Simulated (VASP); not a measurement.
Consider the following.

```xyz
1
Lattice="-1.5800 1.5800 1.5800 1.5800 -1.5800 1.5800 1.5800 1.5800 -1.5800" Properties=species:S:1:pos:R:3 pbc="T T T"
Mo     0.0000     0.0000     0.0000
```

Computed with PBE GGA, VASP's PBE PAW potentials (set 64) (plane waves; VASP). Numerical set-up: 480 eV cut-off, 20×20×20 Γ-centred mesh, first-order Methfessel-Paxton smearing of 0.10 eV, potentials Mo_sv.

Stress in GPa, positive for a compressed cell; the cube axes lie along x, y and z, and the ions stay on their sites.

```
strain          σxx    σyy    σzz
------------  -----  -----  -----
none           0.81   0.81   0.81
εzz = +0.5 %  -0.01  -0.01  -1.47
εzz = -0.5 %   1.64   1.64   3.16
εzz = +1.0 %  -0.81  -0.81  -3.69
εzz = -1.0 %   2.48   2.48   5.60
εzz = +1.5 %  -1.58  -1.58  -5.84
εzz = -1.5 %   3.34   3.34   8.11
εzz = +2.0 %  -2.33  -2.33  -7.94
εzz = -2.0 %   4.21   4.21  10.71
```

Problem. Fit C11 and C12 to these rows, and predict the stress for εzz = -3.0 %.

Solution. Least squares on Δσ_i = −C11 ε_i − C12 (ε_j + ε_k) over all components shown gives C11 = 466 GPa and C12 = 164 GPa, and so σxx, σyy, σzz = 5.73, 5.73, 14.78 GPa. The run gave 6.03, 6.03, 16.20 GPa; the difference holds the non-linear terms and numerical noise.

Left out are shears, moved atoms, failed runs and, from the fit, strains over 2.0 % in size.

The compound is Mo in the bcc structure.
